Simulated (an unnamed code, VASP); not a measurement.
# TiO2 (amorphous TiO2) in two plane-wave programs, part 3 of 3

Wanted: the spread between two codes on one cell, functional and k mesh. Of the first pair: The structure shown is the start of the unnamed-code relaxation below; VASP solves that cell, so the two are compared at the walk's first step.

VASP 6.6.1 and the unnamed code.

So far. Step 6 (VASP: single point, PBE, relaxed atoms in a fixed cell …): The run ends at a pressure of 4.93 GPa, with forces up to 0.11 eV/Å.

### 9. VASP: single point, PBE, start cell, pair 3

Level of this step: PBE, no spin polarisation; plane waves and PAW (Ti_sv, O) (VASP).

The same cell, functional and mesh now go to VASP, with its own data sets.

Contents of INCAR:

```
SYSTEM = TiO2
PREC = Accurate
ENCUT = 520
EDIFF = 1E-06
NELM = 120
ISMEAR = 0
SIGMA = 0.01
LREAL = Auto
ALGO = Normal
GGA = PE
NBANDS = 400
LASPH = .TRUE.
LORBIT = 11
LWAVE = .FALSE.
LCHARG = .FALSE.
ISIF = 2
GGA_COMPAT = .FALSE.
EFERMI = MIDGAP
NCORE = 2
```

Contents of POSCAR:

```
TiO2
1.0
    9.9431300000     -0.0821200000     -0.3186400000
   -0.0821200000     10.6578300000      0.2523600000
   -0.3186400000      0.2523600000      9.7165700000
Ti O
28 56
Direct
    0.1909887811      0.1314258805      0.1714586557
    0.9529881377      0.1906157227      0.4137320429
    0.9052880855      0.9823824658      0.6826634251
    0.5303607971      0.5649003251      0.0485084673
    0.6654869923      0.3031400878      0.4661367481
    0.8383274754      0.7708377338      0.9687982546
    0.3712075708      0.3706165714      0.2386081490
    0.9010056671      0.3404031774      0.7518282995
    0.1723088757      0.1510988713      0.7214452414
    0.3990775348      0.3018295486      0.9289278378
    0.1578010310      0.7608119545      0.5613177506
    0.4360023392      0.9026926023      0.7127128483
    0.0186405599      0.5100015536      0.1138092594
    0.2333111539      0.6556101809      0.9192330710
    0.6339885994      0.1705494140      0.7460630940
    0.1237087503      0.4651332883      0.4376583012
    0.9947506070      0.7427199023      0.2615567571
    0.0633826856      0.9486057230      0.9685625811
    0.9178250005      0.6367009687      0.6554965283
    0.8988746944      0.2090975332      0.0689080179
    0.4050138738      0.1316696847      0.4653931850
    0.6640935567      0.9709298975      0.1328640561
    0.3548322515      0.8726358911      0.0595730134
    0.6349889993      0.6421214468      0.7185135420
    0.3921824226      0.6762375817      0.3486322530
    0.3373182022      0.5213472738      0.6655965916
    0.6964190960      0.6163525349      0.3554818475
    0.6306864683      0.8835820620      0.4724384394
    0.0550262566      0.2706393952      0.7274928301
    0.6907959684      0.4530856698      0.3899909667
    0.2784554214      0.8729264592      0.6120817649
    0.6822768427      0.9364636168      0.3108992921
    0.2839221276      0.1419106881      0.5803443361
    0.8008653919      0.0943226290      0.7358239059
    0.8421844032      0.2769937398      0.9066729821
    0.2403464925      0.6475918042      0.7363048626
    0.3402239898      0.7913629863      0.2259748665
    0.4897506798      0.9769443524      0.0983178714
    0.2939237311      0.0971199954      0.3168038367
    0.7586075511      0.1105530187      0.1027958992
    0.2122571849      0.3909817927      0.2984350922
    0.0961773850      0.0100536489      0.7895387800
    0.0290819892      0.1567237848      0.2601551649
    0.2910587068      0.1844338126      0.8517099377
    0.9383547119      0.4989713358      0.7679743921
    0.2855734348      0.6443058145      0.4848210947
    0.0106532322      0.7876533956      0.6569933974
    0.3901020314      0.8666980636      0.8757907562
    0.2270275646      0.9897111173      0.0787393664
    0.3896149425      0.6694161693      0.0173222692
    0.0321677498      0.1120316230      0.0199224244
    0.1650150600      0.7958354901      0.9631941472
    0.7779589904      0.9078219856      0.5736788699
    0.4746619671      0.4049568400      0.0777384798
    0.8435246759      0.7072390498      0.3373620378
    0.9400960386      0.3632509848      0.1332756501
    0.4933622765      0.9820906224      0.4987320182
    0.0930353317      0.8138344461      0.3892490372
    0.9930859133      0.0819376684      0.5518880742
    0.5504594071      0.2078324553      0.5787793210
    0.9079573494      0.9030768505      0.8698760011
    0.5409532478      0.0344457520      0.7624271335
    0.2469156772      0.4132074669      0.5657860927
    0.5531298452      0.2578621922      0.8704692284
    0.5644431819      0.7258031979      0.4068195341
    0.0402846678      0.5895370203      0.5374181161
    0.6016758561      0.5812512621      0.8913159095
    0.4181671269      0.5365721394      0.2728056740
    0.9723752796      0.8547203463      0.1112985789
    0.7555573720      0.3219690932      0.6338346434
    0.2921621625      0.2575807286      0.1027925985
    0.5084122265      0.5406814550      0.6374218577
    0.5571312175      0.7882267959      0.6719148194
    0.3490090879      0.4357444596      0.8296491235
    0.7012876788      0.8411885203      0.0342585883
    0.0749440626      0.5863054029      0.2718778483
    0.1467647760      0.5284939004      0.9979956309
    0.7741273412      0.2035066518      0.3908386393
    0.9069364732      0.6319503084      0.0683890774
    0.6460924876      0.6158688326      0.1776501638
    0.7520100441      0.6224010755      0.5750127200
    0.4757424128      0.2772969119      0.3577612176
    0.8042749071      0.6979781552      0.8068415489
    0.0022939205      0.3459373420      0.4519218394
```

Contents of KPOINTS:

```
Automatic mesh
0
Gamma
1 1 1
0 0 0
```

Potentials, in the order of the species: Ti_sv and O (PBE family, release 64).

Run with:

```sh
$ mpirun -np 8 vasp_gam
```

Numbers of over 12 decimals in the logs are rounded to 6 here.

What it wrote:

```text
[... set-up lines as in an earlier step ...]
 entering main loop
       N       E                     dE             d eps       ncg     rms          rms(c)
DAV:   1     0.139155422216E+05    0.13916E+05   -0.36845E+05   800   0.214E+03
DAV:   2     0.266218119184E+04   -0.11253E+05   -0.10822E+05   800   0.672E+02
DAV:   3    -0.524779328542E+03   -0.31870E+04   -0.30083E+04   984   0.301E+02
DAV:   4    -0.924367368907E+03   -0.39959E+03   -0.39828E+03  1112   0.116E+02
[...]
DAV:  18    -0.737677644700E+03   -0.91697E-05   -0.29825E-05  1144   0.137E-02    0.854E-03
DAV:  19    -0.737677647102E+03   -0.24023E-05   -0.62391E-06   840   0.690E-03    0.539E-03
DAV:  20    -0.737677647767E+03   -0.66422E-06   -0.29645E-06   640   0.495E-03
   1 F= -.73767765E+03 E0= -.73767765E+03  d E =0.000000E+00
```

Parts of OUTCAR (step 9):

```text
  FREE ENERGIE OF THE ION-ELECTRON SYSTEM (eV)
  ---------------------------------------------------
  free  energy   TOTEN  =      -737.6776477667 eV

  energy  without entropy=     -737.6776477667  energy(sigma->0) =     -737.67764777
```

The run ends at a pressure of 22.59 GPa, with forces up to 2.0 eV/Å.

### 10. Comparison

Forces on 8 of the 84 atoms, those with the largest forces and the largest differences (eV/Å; atoms numbered as in POSCAR):

| atom | unnamed code x, y, z | VASP x, y, z |
| --- | --- | --- |
| Ti3 | 1.257, -1.056, 0.111 | 1.361, -1.151, 0.109 |
| Ti10 | -0.201, -0.316, 1.268 | -0.224, -0.344, 1.384 |
| Ti15 | 1.235, 1.003, 0.397 | 1.326, 1.069, 0.422 |
| O47 | -0.428, 1.313, 0.803 | -0.470, 1.393, 0.849 |
| O58 | 0.599, 1.464, 0.086 | 0.629, 1.528, 0.103 |
| O63 | 0.300, -1.873, 0.200 | 0.309, -1.969, 0.209 |
| O72 | 0.797, -0.862, -1.064 | 0.846, -0.887, -1.101 |
| O78 | -0.497, -1.082, -1.037 | -0.501, -1.132, -1.085 |

The forces differ by 35 meV/Å r.m.s., which is 5.8 % of the r.m.s. force of 0.609 eV/Å (both taken over all components).

### 11. Results

```yaml
r_m_s_force_difference_single_point_pbe_start_cell_pair_1: 9.8 % of the r.m.s. force
r_m_s_force_difference_single_point_pbe_relaxed_atoms_in_a_fixed_cell_pair_2: 31 meV/Å
r_m_s_force_difference_single_point_pbe_start_cell_pair_3: 5.8 % of the r.m.s. force
```

**Reading.** The r.m.s. force difference is 9.8 % of the r.m.s. force (single point, PBE, start cell, pair 1), beyond the 3 % picked in this series as the mark of a large difference. What causes the difference of the single point, PBE, start cell, pair 1 pair stays open here. What causes the difference of the single point, PBE, relaxed atoms in a fixed cell, pair 2 pair stays open here. What causes the difference of the single point, PBE, start cell, pair 3 pair stays open here. 1 further pair of this series is not shown here. Such differences can come from data sets, numerical settings and the points named under the comparisons, not from the functional's error against experiment.

[Lines on the potential files, build, host, timing and source positions are cut from VASP's logs without a mark.]

[Logs are printed without paths, hosts, clocks, repeated set-up lines and the standing remarks that a program may print on its own settings, such as how far it seeks lower states.]

[Hosts, paths, dates, database ids (printed as entryN), source tags and the programs' standing remarks are cut or masked in the printed files.]

[VASP runs that did not converge can be left out without a line of their own.]
